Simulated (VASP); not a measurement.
# IrRh2 (P-3m1) in VASP: notebook, part 2 of 2

VASP 6.6.1.

## Step 3: Single point, PBE

This run uses another cell than the first one, of 14.31 Å³/atom.

INCAR reads:

```
PREC = Accurate
ENCUT = 500
EDIFF = 1E-6
ISMEAR = -1
SIGMA = 0.15
LREAL = False
LASPH = True
NELM = 120
ALGO = Normal
ISIF = 2
LWAVE = False
LCHARG = True
GGA = PE
LELF = True
LVHAR = True
NBANDS = 48
GGA_COMPAT = False
```

KPOINTS reads:

```
Automatic mesh
0
Gamma
  18 18 4
```

POSCAR reads:

```
IrRh2
1.0
    2.7372797867      0.0000000000      0.0000000000
   -1.3686398933      2.3705538326      0.0000000000
    0.0000000000      0.0000000000     13.2312490117
Ir Rh
2 4
Direct
    0.3333333333      0.6666666667      0.4163416127
    0.6666666667      0.3333333333      0.5836583873
    0.3333333333      0.6666666667      0.7507298623
    0.3333333333      0.6666666667      0.0827101612
    0.6666666667      0.3333333333      0.9172898388
    0.6666666667      0.3333333333      0.2492701377
```

Potentials or basis: VASP PAW PBE potentials, release 64 (Ir, Rh_pv).

On the command line:

```bash
cat potpaw_PBE.64/Ir/POTCAR potpaw_PBE.64/Rh_pv/POTCAR > POTCAR
mpirun -np 1 vasp_std > vasp.out
```

OUTCAR:

```text
PREC = Accurate
   ENCUT = 500
   EDIFF = 1E-6
   ISMEAR = -1
   LREAL = False
   LASPH = True
   NELM = 120
   ISIF = 2
   GGA = PE

 ion  position               nearest neighbor table
   1  0.333  0.667  0.416-   6 2.72   6 2.72   6 2.72   2 2.72   2 2.72   2 2.72
   2  0.667  0.333  0.584-   3 2.72   3 2.72   3 2.72   1 2.72   1 2.72   1 2.72
   3  0.333  0.667  0.751-   5 2.71   5 2.71   5 2.71   2 2.72   2 2.72   2 2.72
   4  0.333  0.667  0.083-   5 2.70   5 2.70   5 2.70   6 2.71   6 2.71   6 2.71
   5  0.667  0.333  0.917-   4 2.70   4 2.70   4 2.70   3 2.71   3 2.71   3 2.71
   6  0.667  0.333  0.249-   4 2.71   4 2.71   4 2.71   1 2.72   1 2.72   1 2.72

  LATTYP: Found a hexagonal cell.
 ALAT       =     2.7372797867
 C/A-ratio  =     4.8337218124

  Lattice vectors:

 A1 = (   2.7372797867,   0.0000000000,   0.0000000000)
 A2 = (  -1.3686398933,   2.3705538326,   0.0000000000)
 A3 = (   0.0000000000,   0.0000000000,  13.2312490117)

Analysis of symmetry for initial positions (statically):
=====================================================================
 Subroutine PRICEL returns:
 Original cell was already a primitive cell.

 Routine SETGRP: Setting up the symmetry group for a
 hexagonal supercell.

 Subroutine GETGRP returns: Found 12 space group operations
 (whereof 12 operations were pure point group operations)
 out of a pool of 24 trial point group operations.

The static configuration has the point symmetry D_3d.

Analysis of symmetry for dynamics (positions and initial velocities):
=====================================================================
 Subroutine PRICEL returns:
 Original cell was already a primitive cell.

 Routine SETGRP: Setting up the symmetry group for a
 hexagonal supercell.

 Subroutine GETGRP returns: Found 12 space group operations
 (whereof 12 operations were pure point group operations)
 out of a pool of 24 trial point group operations.

[... 129 lines left out ...]
  volume/ion in A,a.u.               =      14.31        96.56
  Fermi-wavevector in a.u.,A,eV,Ry     =   1.585561  2.996277 34.205116  2.514005
  Thomas-Fermi vector in A             =   2.685007
   LORBIT       =      0    0 simple, 1 ext, 2 COOP (PROOUT), +10 PAW based schemes
   GGA     = PE    functional components
   LHFCALC =     F    Hartree Fock is set to
   AEXX    =    0.0000 exact exchange contribution
   IVDW    =     0    specifies the selected vdW correction
   LEPSILON=     F    determine dielectric tensor
   LRPA    =     F    only Hartree local field effects (RPA)
 non-spin polarized calculation
  energy-cutoff  :      500.00
  volume of cell :       85.86
 maximum number of plane-waves:      2223
   NGX =  9   NGY =  9   NGZ = 49

 number of electron      78.0000024 magnetization

 Free energy of the ion-electron system (eV)
  ---------------------------------------------------
  ext. energy  EPLUGINS =         0.00000000
  ---------------------------------------------------
  free energy    TOTEN  =       -46.83849074 eV

  energy without entropy =      -46.15694345  energy(sigma->0) =      -46.49771709

 E-fermi :  10.9305     XC(G=0): -13.8247

 val. band max:       10.9303243915   @ k =   0.1111   0.0556   0.5000
 cond. band min:      10.9346881349   @ k =   0.1667   0.1667   0.2500
 fundamental gap:      0.0043637434
 Fermi energy:        10.9305133228

 k-point     1 :       0.0000    0.0000    0.0000
  band No.  band energies     occupation
      1     -36.0708      2.00000
      2     -35.9405      2.00000
      3     -35.7326      2.00000
      4     -35.5484      2.00000
      5     -35.5484      2.00000
      6     -35.5430      2.00000
[... 1213 lines left out ...]
     47      15.3989      0.00000
     48      16.9303      0.00000

 [... further k-points ...]

------------------------ aborting loop because EDIFF is reached ----------------------------------------

  FORCE on cell =-STRESS in cart. coord.  units (eV):
  Direction    XX          YY          ZZ          XY          YZ          ZX
  --------------------------------------------------------------------------------------
  -------------------------------------------------------------------------------------
  Total        0.0723102      0.0723102      0.0990202      0.0000000      0.0000000      0.0000000
  in kB        1.3493981      1.3493981      1.8478399      0.0000000      0.0000000      0.0000000
  external PRESSURE =       1.5155454 kB  Pullay stress =       0.0000000 kB

 VOLUME and BASIS-vectors are now :
 -----------------------------------------------------------------------------
  energy-cutoff  :      500.00
  volume of cell :       85.86
      direct lattice vectors                 reciprocal lattice vectors
     2.737279787  0.000000000  0.000000000     0.365326192  0.210921175  0.000000000
    -1.368639893  2.370553833  0.000000000     0.000000000  0.421842350  0.000000000
     0.000000000  0.000000000 13.231249012     0.000000000  0.000000000  0.075578655

 POSITION                                       TOTAL-FORCE (eV/Angst)
 -----------------------------------------------------------------------------------
     -0.00000      1.58037      5.50872        -0.000000     -0.000000     -0.024945
      1.36864      0.79018      7.72253        -0.000000      0.000000      0.024945
     -0.00000      1.58037      9.93309        -0.000000      0.000000      0.014552
     -0.00000      1.58037      1.09436         0.000000      0.000000      0.002955
      1.36864      0.79018     12.13689         0.000000      0.000000     -0.002955
      1.36864      0.79018      3.29816        -0.000000     -0.000000     -0.014552
 -----------------------------------------------------------------------------------
    total drift:                                0.000000     -0.000000      0.000000

  FREE ENERGIE OF THE ION-ELECTRON SYSTEM (eV)
  ---------------------------------------------------
  free  energy   TOTEN  =       -46.8384907371 eV

  energy  without entropy=      -46.1569434458  energy(sigma->0) =      -46.49771709
```

stdout:

```text
POSCAR found type information on POSCAR IrRh
 POSCAR found :  2 types and       6 ions
 scaLAPACK will be used
 LDA part: xc-table for (Slater+PW92), standard interpolation
 POSCAR, INCAR and KPOINTS ok, starting setup
 FFT: planning ... GRIDC
 FFT: planning ... GRID_SOFT
 FFT: planning ... GRID
 WAVECAR not read
 entering main loop
 -----------------------------------------------------------------------------
|                                                                             |
|                                                                             |
|     Your highest band is occupied at some k-points! Unless you are          |
|     performing a calculation for an insulator or semiconductor, without     |
|     unoccupied bands, you have included TOO FEW BANDS!! Please increase     |
|     the parameter NBANDS in file INCAR to ensure that the highest band      |
|     is unoccupied at all k-points. It is always recommended to include      |
|     a few unoccupied bands to accelerate the convergence of                 |
|     molecular-dynamics runs (even for insulators or semiconductors),        |
|     since the presence of unoccupied bands improves wavefunction            |
|     prediction and helps to suppress 'band-crossings'.                      |
|                                                                             |
 -----------------------------------------------------------------------------
```

Wall time 10 min (1 thread of Oxide Virtual Turin-like, shared host); peak memory 0.46 GiB.

Results:

```
Free energy            : -46.8385 eV
Pressure               : 0.2 GPa
Largest force          : 0.025 eV/Å
Band gap on the k mesh : zero (bands 39 and 40 overlap by 2.22 eV)
```

Forces in eV/Å, atoms in the order of the input:
```
Ir   0.000  0.000 -0.025
Ir   0.000  0.000  0.025
Rh   0.000  0.000  0.015
Rh   0.000  0.000  0.003
Rh   0.000  0.000 -0.003
Rh   0.000  0.000 -0.015
```

Caveat: the highest band is partly filled, so the run has too few bands; spin-orbit coupling is left out, which moves the levels of the heavy elements.
